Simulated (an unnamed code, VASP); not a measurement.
# Ga7As7H16 (GaAs wire along [100], 14 atoms a period, H-terminated) in two plane-wave programs

One calculation is typed for both programs; each brings its own data sets. How far apart do they land? Of the first pair: The structure shown is the start of the unnamed-code relaxation below; VASP solves that cell, so the two are compared at the walk's first step.

Main program and level: unnamed code; plane waves, with VASP 6.6.1 beside it; PBE.

## 1. Starting point

The cell holds 30 atoms: 7 Ga, 16 H and 7 As. Its edges and angles: a = 15.795 Å, b = 15.795 Å, c = 6.204 Å, α = 90.0°, β = 90.0°, γ = 90.0°. Vacuum lies along a and b. The structure's axis is c.

## 2. The unnamed code: relaxation, PBE

The unnamed code runs on its default PAW (the set named soft_2) files.

The two programs are compared at the cell with which this relaxation starts, whose forces are those of its first step.

Input file input.yaml:

```yaml
crystal:
  lattice:
    - [15.795, 0.0, 0.0]
    - [0.0, 15.795, 0.0]
    - [0.0, 0.0, 6.2036278467]
  atoms:
    - { symbol: Ga, position: [0.262888839, 0.65211881, 0.936699116] }
    - { symbol: Ga, position: [0.450296267, 0.457110694, 0.003312793] }
    - { symbol: Ga, position: [0.637742941, 0.642216342, 0.037378577] }
    - { symbol: H, position: [0.31815149, 0.317047772, 0.111337129] }
    - { symbol: H, position: [0.415791883, 0.784823222, 0.165578841] }
    - { symbol: H, position: [0.190658298, 0.61013498, 0.077409806] }
    - { symbol: H, position: [0.695587381, 0.706213756, 0.16893284] }
    - { symbol: As, position: [0.371455977, 0.368883824, 0.277208885] }
    - { symbol: As, position: [0.357603005, 0.715098887, 0.252384807] }
    - { symbol: As, position: [0.545572908, 0.5456273, 0.253057264] }
    - { symbol: H, position: [0.205534338, 0.500266651, 0.376624792] }
    - { symbol: H, position: [0.53266755, 0.226514041, 0.319826469] }
    - { symbol: H, position: [0.702439143, 0.400551312, 0.351865026] }
    - { symbol: H, position: [0.307792827, 0.76979183, 0.418203232] }
    - { symbol: Ga, position: [0.26466633, 0.443585709, 0.52553943] }
    - { symbol: Ga, position: [0.461477181, 0.261956883, 0.479300499] }
    - { symbol: Ga, position: [0.447170564, 0.624557752, 0.5020974] }
    - { symbol: Ga, position: [0.634112599, 0.450078283, 0.492321622] }
    - { symbol: H, position: [0.605803486, 0.764083817, 0.586074452] }
    - { symbol: H, position: [0.783875263, 0.595896767, 0.652013695] }
    - { symbol: H, position: [0.2338078, 0.376216701, 0.70311855] }
    - { symbol: H, position: [0.403213319, 0.206815752, 0.635346526] }
    - { symbol: As, position: [0.35709847, 0.543858035, 0.757727702] }
    - { symbol: As, position: [0.535998703, 0.369265953, 0.734513442] }
    - { symbol: As, position: [0.546802514, 0.714200596, 0.74110605] }
    - { symbol: As, position: [0.713590842, 0.545920216, 0.767702893] }
    - { symbol: H, position: [0.251536569, 0.728431906, 0.768351495] }
    - { symbol: H, position: [0.503203253, 0.790092305, 0.848818676] }
    - { symbol: H, position: [0.596832916, 0.321275238, 0.889715861] }
    - { symbol: H, position: [0.770410929, 0.491344515, 0.916432131] }
kpoints:
  mp_grid: { grid: [1, 1, 10] }
  band_path: { path: ["Γ", Z], npoints: 90 }
scf:
  occupations: { method: fermi_dirac, width: 0.05 }
hamiltonian:
  xc: pbe
relax:
  max_steps: 40
  f_tol: 0.02
output:
  stress: true
```

Command:

```sh
> dft run input.yaml --threads 4 --pin off --max-ram 16384MiB --backend cpu --events-out ev --progress --plain --runs-dir out
```

Numbers of over 12 decimals in the logs are rounded to 6 here.

The log of the run:

```text
Warning: output.stress: scf.convergence.dr2_threshold = 1e-7 eV (the SCF's general default) is looser than the 3e-9 eV advised for a printed stress (1e-10 eV for each atom of the cell: 30). What an SCF threshold leaves in a stress goes as its square root, and in the free energy as the threshold itself, and one threshold admits the most on a small cell: [figures from the program's tests cut] Every solve of this run an [...]
Engine: dft, aarch64-unknown-linux-gnu
Pseudopotentials: kind: paw
Pseudopotential: Ga, paw, valence charge 13, recommended cutoff 420 eV (normal), Ga.paw
Pseudopotential: H, paw, valence charge 1, recommended cutoff 420 eV (normal), H.paw
Pseudopotential: As, paw, valence charge 15, recommended cutoff 420 eV (normal), As.paw
Functional definition: PBE
  parameter kappa = 0.804
  parameter beta = 0.066725
  exchange = pbe_x(kappa = kappa, mu = beta*pi^2/3)
  correlation = pbe_c(beta = beta)
Crystal: 30 atoms, lattice volume = 1547.694 Å³
Basis set: ecut = 420 eV, 30317 PW (Γ), exchange–correlation on 216×216×90 points (8 copies of the dense FFT grid, shifted against one another)
Bands: 136, of which v1, the nominal top of the filled ones, is band 106 counted from 1 (105 counted from 0)
Symmetry: 1 space group operations
Space group: P1 (ITA 1), of the structure as read, at distance tolerance 1.2e-4 Å
k-points: 6 of 10 (time reversal used)
Non-local potential: Ga, projectors of the file, l = 0: 2, l = 1: 2, l = 2: 3, l = 3: 1
Non-local potential: H, projectors of the file, l = 0: 2, l = 1: 1
Non-local potential: As, projectors of the file, l = 0: 2, l = 1: 2, l = 2: 3, l = 3: 1
PAW form: soft (Blöchl's): semilocal exchange-correlation on the pseudo side does not see the compensation charge
PAW one-centre angular grid: Ga, 590 points (default); XC on 64 Gauss nodes
PAW one-centre angular grid: H, 110 points (default); XC on 64 Gauss nodes
PAW one-centre angular grid: As, 590 points (default); XC on 64 Gauss nodes
Initial density: superposition of atomic densities (neutral atoms: chi_scale 0, normalization atom), corrected by the library's trained network
Initial wavefunctions: pseudopotential atomic-orbital guess
Functional: x = pbe(κ = 0.804, μ = 0.219515), c = pbe(β = 0.066725)
SCF iter   1: F=—  HF=-60727.176375 eV  |F-HF|=—  |Δ(HF+E_count)|=         —  Δρ=1.97e-3  dr2=3.49e-1  ethr=1.77e-3  ⟨swp⟩=6.2  Hψ=3283  notcnv=0  defer=68
preconditioner: auto → Resta (q_TF=auto, 1.959 Å⁻¹)  ε∞=1.7  [insulator: Δε(μ)=2.831 eV  Ē_g=13.674 eV  σ=0.050 eV  W_gap=1.00  n_scr=182 (ndim 8)  ℏωp=11.2 eV  f_vac=0.651  D(μ)=0.00/eV (n_scr^D=0)  ε∞_Penn≈1.7  vacuum switching on, ρ_ref=1.4e-2 e/Å³]
SCF iter   2: F=—  HF=-60727.097137 eV  |F-HF|=—  |Δ(HF+E_count)|=   7.92e-2  Δρ=1.10e-3  dr2=6.71e-2  ethr=1.65e-4  ⟨swp⟩=3.0  Hψ=1104  notcnv=0  defer=148
SCF iter   3: F=—  HF=-60727.087234 eV  |F-HF|=—  |Δ(HF+E_count)|=   9.90e-3  Δρ=4.48e-4  dr2=5.11e-3  ethr=3.16e-5  ⟨swp⟩=2.0  Hψ=860  notcnv=0  defer=148
SCF iter   4: F=—  HF=-60727.089386 eV  |F-HF|=—  |Δ(HF+E_count)|=   2.15e-3  Δρ=1.81e-4  dr2=6.59e-4  ethr=2.41e-6  ⟨swp⟩=2.2  Hψ=1236  notcnv=0  defer=148
SCF iter   5: F=—  HF=-60727.089840 eV  |F-HF|=—  |Δ(HF+E_count)|=   4.54e-4  Δρ=6.00e-5  dr2=8.21e-5  ethr=3.11e-7  ⟨swp⟩=2.0  Hψ=1214  notcnv=0  defer=148
SCF iter   6: F=-60727.089863 eV  HF=-60727.089861 eV  |F-HF|=2.73e-6  |Δ(HF+E_count)|=   2.06e-5  Δρ=1.86e-5  dr2=6.98e-6  ethr=4.72e-9  ⟨swp⟩=3.0  Hψ=2761  notcnv=0
SCF 1 converged in 6 iterations: F = -60727.089863 eV  dr2 = 6.98e-6
  greatest PAW one-centre occupation: 0.999 electrons in one spin orbital (limit 2), on the As atom at site 8 (counted from 0), in its partial waves of l = 2
relax step   1: F+E_penalty+E_count = -60727.08986336 eV  Δ(F+E_penalty+E_count) = +0.000e0 eV  max|allowed force component| = 4.773e-1 eV/Å  Δτ_max = 0.0000 Å  (6 SCF iters, dr2 threshold 1.00e-5 eV, accepted)
Initial density: handed on by an earlier stage of this run
Initial wavefunctions: those handed on with the density
[...]
atom  24  As     0.00196090     0.00090091     0.00341042
  atom  25  As    -0.00092618     0.01517587    -0.00528899
  atom  26  As    -0.00058546    -0.00263629    -0.00497519
  atom  27  H     -0.00150763    -0.00334258     0.00201681
  atom  28  H      0.00530755    -0.01072492    -0.00213641
  atom  29  H     -0.00131299     0.00104642    -0.00095417
  atom  30  H     -0.00089352     0.00166887    -0.00097547
  max |Σ_I F_I| component: 1.52e-5 eV/Å
--- Stress (GPa, compression-positive) ---
       -0.012578       0.001879       0.001358
        0.001879      -0.012006       0.001942
        0.001358       0.001942      -0.367986
  P = ⅓ Tr σ = -0.1309 GPa (-1.309 kbar)
--- Band table (eV; the first three rows and the last of 6) ---
  k-point 0: bands = [... 102 lower, -3.3408, -3.1312, -3.0276, -2.9100, 0.1483, 0.3135, 0.5400, 0.5979, ... 26 higher]
  k-point 1: bands = [... 102 lower, -3.3486, -3.1372, -3.0385, -2.9266, 0.1376, 0.3128, 0.5233, 0.6219, ... 26 higher]
  k-point 2: bands = [... 102 lower, -3.3597, -3.1694, -3.0710, -2.9702, 0.1167, 0.2426, 0.4456, 0.7020, ... 26 higher]
  k-point 5: bands = [... 102 lower, -3.4808, -3.2824, -3.2347, -3.1993, 0.0431, 0.0866, 0.2202, 0.4564, ... 26 higher]
--- Relaxed structure (11 steps of the walk, 11 accepted, 0 SCFs on fresh bases) ---
  F+E_penalty+E_count = -60727.40917181 eV   max|allowed force component| = 1.518e-2 eV/Å
  atoms:
    - { symbol: Ga, position: [0.272341, 0.652980, 0.926533] }
    - { symbol: Ga, position: [0.452549, 0.454455, 0.00527529] }
    - { symbol: Ga, position: [0.632428, 0.640341, 0.037854] }
    - { symbol: H, position: [0.317325, 0.316825, 0.137976] }
    - { symbol: H, position: [0.414001, 0.778161, 0.196399] }
    - { symbol: H, position: [0.191582, 0.614614, 0.032255] }
    - { symbol: H, position: [0.690427, 0.707096, 0.151690] }
    - { symbol: As, position: [0.373986, 0.372177, 0.278286] }
    - { symbol: As, position: [0.357054, 0.704396, 0.259557] }
    - { symbol: As, position: [0.545553, 0.542423, 0.254566] }
    - { symbol: H, position: [0.220606, 0.518285, 0.373979] }
    - { symbol: H, position: [0.537289, 0.233143, 0.335653] }
    - { symbol: H, position: [0.704305, 0.400475, 0.380744] }
    - { symbol: H, position: [0.299846, 0.754955, 0.408671] }
    - { symbol: Ga, position: [0.269023, 0.451195, 0.512896] }
    - { symbol: Ga, position: [0.462808, 0.266613, 0.478827] }
    - { symbol: Ga, position: [0.448802, 0.618609, 0.503710] }
    - { symbol: Ga, position: [0.633048, 0.451554, 0.498660] }
    - { symbol: H, position: [0.601610, 0.766803, 0.624335] }
    - { symbol: H, position: [0.778510, 0.599229, 0.672760] }
    - { symbol: H, position: [0.225962, 0.381417, 0.654210] }
    - { symbol: H, position: [0.402372, 0.209700, 0.615462] }
    - { symbol: As, position: [0.362021, 0.540028, 0.760165] }
    - { symbol: As, position: [0.535411, 0.370932, 0.733330] }
    - { symbol: As, position: [0.541792, 0.708930, 0.748396] }
    - { symbol: As, position: [0.707408, 0.547063, 0.771709] }
    - { symbol: H, position: [0.274132, 0.734544, 0.782299] }
    - { symbol: H, position: [0.488427, 0.778850, 0.847812] }
    - { symbol: H, position: [0.599529, 0.319377, 0.862140] }
    - { symbol: H, position: [0.763636, 0.488811, 0.903850] }
```

The job ended after 14 min (4 threads of Arm Neoverse V1, shared host; peak memory 10 GiB).

[end of part 1 of 3]

[Lines on the potential files, build, host, timing and source positions are cut from VASP's logs without a mark.]

[Logs are printed without paths, hosts, clocks, repeated set-up lines and the standing remarks that a program may print on its own settings, such as how far it seeks lower states.]

[Hosts, paths, dates, database ids (printed as entryN), source tags and the programs' standing remarks are cut or masked in the printed files.]

[VASP runs that did not converge can be left out without a line of their own.]
